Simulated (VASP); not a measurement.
# InSb (F-43m) under uniaxial stress along [111]

Wanted: the response of InSb to uniaxial stress along [111], as a table, with a fit that predicts a row left out.

Main program and level: VASP 6.6.1; PBEsol; plane waves and PAW (In_d, Sb), in the first sound run; inputs show where later runs differ.

Report form: the programs' logs are mostly left out.

### 1. The structure

The structure is cubic, space group F-43m (No. 216). Conventional cell: a = 6.479 Å, b = 6.479 Å, c = 6.479 Å, α = 90.00°, β = 90.00°, γ = 90.00°. In has 4 Sb at 2.81 Å nearest. Sb has 4 In at 2.81 Å nearest. Farther neighbours are not listed.

Structure file:

```xyz
2
Lattice="0.0000 3.2395 3.2395 3.2395 0.0000 3.2395 3.2395 3.2395 0.0000" Properties=species:S:1:pos:R:3 pbc="T T T"
In    0.0000    0.0000    0.0000
Sb    1.6198    1.6198    1.6198
```

### 2. Relax the crystal, PBEsol

The series starts from the cell that this level prefers, so that zero strain is near zero stress.

This step took 2 runs in a row; the last is shown.

Level: PBEsol; plane waves and PAW (In_d, Sb).

File INCAR:

```
SYSTEM = InSb
PREC = Accurate
ENCUT = 450
EDIFF = 1E-07
NELM = 120
ISMEAR = 0
SIGMA = 0.02
LREAL = .FALSE.
ALGO = Normal
GGA = PS
NBANDS = 15
LASPH = .TRUE.
LORBIT = 11
LWAVE = .FALSE.
LCHARG = .FALSE.
KPAR = 16
IBRION = 2
NSW = 40
ISIF = 3
EDIFFG = -0.005
POTIM = 0.4
```

File POSCAR:

```
InSb
1.0
    0.0000000000      3.2608859926      3.2608859926
    3.2608859926      0.0000000000      3.2608859926
    3.2608859926      3.2608859926      0.0000000000
In Sb
1 1
Direct
    0.0000000000      0.0000000000      0.0000000000
    0.2500000000      0.2500000000      0.2500000000
```

File KPOINTS:

```
Automatic mesh
0
Gamma
8 8 8
0 0 0
```

The projector-augmented-wave data sets are In_d and Sb (PBE family, release 64).

Run with:

```sh
$ mpirun -np 16 vasp_std
```

Run time: 5 s. Hardware: 16 MPI ranks of Intel Xeon 6975P-C (Granite Rapids), shared host; peak memory 3.1 GiB.

Numbers from this step:

| Item | Value |
| --- | --- |
| energy(sigma→0) of the program | -7.6958 eV |
| stress, compression positive | 0.00 along [111], 0.00 across it (mean), GPa |
| volume | 69.348 Å³ |
| ionic steps | 1 |

### 3. Strain across the axis, PBEsol

One member in full: the axis is strained by 1 %, and the two directions across it are strained alike until their mean stress is under 0.012 GPa or five steps are spent.

This step took 3 runs, each at a new trial strain with the atoms of the one before; the last is shown.

Level: PBEsol; plane waves and PAW (In_d, Sb); cell typed or built by script.

INCAR: that of step 2 with these lines changed.

```diff
@@ -15,7 +15,7 @@
 LCHARG = .FALSE.
-KPAR = 16
-IBRION = 2
-NSW = 40
-ISIF = 3
-EDIFFG = -0.005
-POTIM = 0.4
+KPAR = 4
+IBRION = 1
+NSW = 25
+ISIF = 2
+EDIFFG = -0.004
+POTIM = 0.3
```

File POSCAR:

```
InSb
1.0
    0.0268939800      3.2800478620      3.2800478620
    3.2800478620      0.0268939800      3.2800478620
    3.2800478620      3.2800478620      0.0268939800
In Sb
1 1
Direct
    0.0006878492      0.0006878492      0.0006878492
    0.2493121508      0.2493121508      0.2493121508
```

KPOINTS is that of step 2.

Run with:

```sh
$ mpirun -np 4 vasp_std
```

Wall time 9 s (4 MPI ranks); peak memory 0.8 GiB; 23 s of CPU time.

Read from the output:

| Item | Value |
| --- | --- |
| energy(sigma→0) of the program | -7.6945 eV |
| stress, compression positive | -0.67 along [111], 0.00 across it (mean), GPa |
| ionic steps | 1 |

### 4. Band edges, HSE06

Short lines in KPOINTS_OPT sample the zone centre along and across the axis, for masses, and the other valleys.

Level: HSE06; plane waves and PAW (In_d, Sb); cell typed or built by script.

File INCAR:

```
SYSTEM = InSb
PREC = Accurate
ENCUT = 450
EDIFF = 1E-06
NELM = 100
ISMEAR = 0
SIGMA = 0.02
LREAL = .FALSE.
ALGO = Normal
LHFCALC = .TRUE.
AEXX = 0.25
GGA = PE
HFSCREEN = 0.2
LASPH = .TRUE.
NBANDS = 14
PRECFOCK = Fast
LWAVE = .FALSE.
LCHARG = .FALSE.
KPAR = 4
```

POSCAR is that of step 3.

File KPOINTS:

```
Automatic mesh
0
Gamma
4 4 4
0 0 0
```

File KPOINTS_OPT:

```
Line mode
6
Line-mode
Reciprocal
  0.00000000   0.00000000   0.00000000
  0.03026331   0.03026331   0.03026331

  0.00000000   0.00000000   0.00000000
 -0.01830542   0.01830542   0.00000000

  0.31000000   0.31000000   0.00000000
  0.50000000   0.50000000   0.00000000

  0.00000000   0.31000000   0.31000000
  0.00000000   0.50000000   0.50000000

  0.45000000   0.45000000   0.45000000
  0.50000000   0.50000000   0.50000000

  0.45000000   0.00000000   0.00000000
  0.50000000   0.00000000   0.00000000

  0.42500000   0.42500000   0.00000000
  0.42521402   0.45110179   0.02610179

  0.50000000   0.50000000   0.50000000
  0.48169458   0.51830542   0.50000000
```

Run with:

```sh
$ mpirun -np 4 vasp_std
```

Wall time 4.4 min (4 MPI ranks); peak memory 1.1 GiB.

Numbers from this step:

* energy(sigma→0) of the program: -8.3675 eV

### 5. The whole series

Hybrid runs start from orbitals of a short PBEsol run, not shown.

The other members went through these steps as far as the tables show, with the same cutoff and, step by step, the same mesh; 42 runs are not shown. The session took 3.1 core hours (wall time by ranks) on a shared machine.

```
strain along the axis (%)  strain across the axis (%)  stress along the axis, tension positive (GPa)  energy above the unstrained row (meV/atom)
                   -2.000                       0.504                                         -1.298                                       2.766
                   -1.500                       0.378                                         -0.957                                       1.517
                   -1.000                       0.257                                         -0.621                                       0.648
                   -0.500                       0.131                                         -0.301                                       0.147
                        0                       0.000                                          0.004                                       0.000
                    0.500                      -0.125                                          0.323                                       0.160
                    1.000                      -0.237                                          0.665                                       0.684
                    1.500                      -0.351                                          0.996                                       1.568
                    2.000                      -0.457                                          1.335                                       2.820
```

Slopes at zero strain, from cubics through all rows: strain ratio -0.250, stress over strain 64 GPa.

Band edges at HSE06, counted from the valence-band top at Γ, with one row partly withheld:

```
strain along the axis (%)  gap (eV)  conduction band at Γ (eV)  Δ or X valley along z (eV)  Δ or X valley along x (eV)  L valley along [111] (eV)  L valley along [-111] (eV)  second valence level below the top (eV)  third valence level below the top (eV)
                   -2.000     0.397                      0.399                       1.675                       1.675                      0.846                       1.146                                    0.173                                   0.173
                   -1.500     0.407                      0.408                       1.715                       1.715                      0.920                       1.147                                    0.135                                   0.135
                   -1.000     0.417                      0.417                       1.753                       1.753                      0.996                       1.149                                    0.094                                   0.094
                   -0.500     0.432                      0.432                       1.790                       1.790                          ?                       1.155                                    0.048                                   0.048
                        0     0.449                      0.449                       1.826                       1.826                      1.162                       1.162                                    0.000                                   0.000
                    0.500     0.415                      0.415                       1.812                       1.812                      1.196                       1.122                                    0.000                                   0.048
                    1.000     0.382                      0.382                       1.795                       1.795                      1.229                       1.083                                    0.000                                   0.093
                    1.500     0.345                      0.345                       1.775                       1.775                      1.260                       1.043                                    0.000                                   0.141
                    2.000     0.309                      0.309                       1.753                       1.753                      1.290                       1.004                                    0.000                                   0.187
```

Conduction masses, in electron masses:

```
strain along the axis (%)  conduction mass at Γ, along the axis  conduction mass at Γ, across it  L [111] mass, longitudinal  L [111] mass, transverse along [1-10]
                   -2.000                                 0.028                            0.031                       1.563                                  0.097
                   -1.500                                 0.028                            0.030                       1.560                                  0.097
                   -1.000                                 0.027                            0.029                       1.591                                  0.098
                   -0.500                                 0.027                            0.028                       1.589                                  0.098
                        0                                 0.027                            0.027                       1.653                                  0.099
                    0.500                                 0.027                            0.026                       1.692                                  0.100
                    1.000                                 0.026                            0.025                       1.703                                  0.100
                    1.500                                 0.026                            0.024                       1.713                                  0.100
                    2.000                                 0.026                            0.023                       1.769                                  0.101
```

### 6. Working out the slope

The quantity to fit is the splitting of the L valleys ([111] less [-111]) at HSE06: -0.300, -0.226, -0.152, 0.000, 0.075, 0.145, 0.218, 0.287 eV in the rows shown.

A least-squares parabola through the 8 rows shown, with d the strain along the axis less the strain across it, in %: E = − 6.24e-4 d² + 0.1187 d − 4.32e-4 (eV), r.m.s. residual 9.1e-4 eV.

At d = -0.6307 this predicts -0.0755 eV.

### 7. Prediction against calculation

The calculation gives -0.0765 eV, so the prediction is 0.0010 eV too high, within twice the residual of the fit.

The splitting is Ξu times 8/9 of d, with d as a fraction, so the linear term gives Ξu = 13.4 eV.

### 8. Summary of results

| Item | Value |
| --- | --- |
| Poisson ratio | 0.250 |
| Young's modulus along the axis | 64 GPa |
| gap of the unstrained cell, HSE06 | 0.45 eV |
| shear deformation potential Ξu of the L valleys | 13.4 eV |
| error of the predicted row | 1.0 meV |

In words: As a check, the curvature of the energy gives 62 GPa for the same modulus (energy per volume = E/2 × strain²), 2 % from the slope of the stress. At HSE06 the lowest conduction valley is Γ throughout, and the gap runs between 0.31 and 0.45 eV. The gap at PBEsol is under 0.05 eV in some or all rows and is left out; the elastic columns come from such cells and can be uneven. Hole masses are left out throughout, since the top bands are degenerate or cross in many series; of conduction masses, those of the Γ, L and (for Si and Ge under (001) strain) Δ valleys are kept where they change by under an eighth between rows. HSE06 ran on a coarser mesh than the semilocal levels. Spin-orbit coupling is left out at HSE06, so the valence splittings there lack it. Δ or X levels are the lowest on their line, refined by a parabola unless they lie at X; the gap is read from all points sampled and can differ from the lowest valley by some meV, or by tens of meV where strain moves the valence top off Γ. Temperature, zero-point motion and excitons are left out.

[Lines on the potential files, build, host, timing and source positions are cut from VASP's logs without a mark.]

[Logs are printed without paths, hosts, clocks, repeated set-up lines and the standing remarks that a program may print on its own settings, such as how far it seeks lower states.]

[Hosts, paths, dates, database ids (printed as entryN), source tags and the programs' standing remarks are cut or masked in the printed files.]

[In band tables of VASP the shares of atoms and orbitals are scaled to a sum of 1 inside the atoms' spheres.]
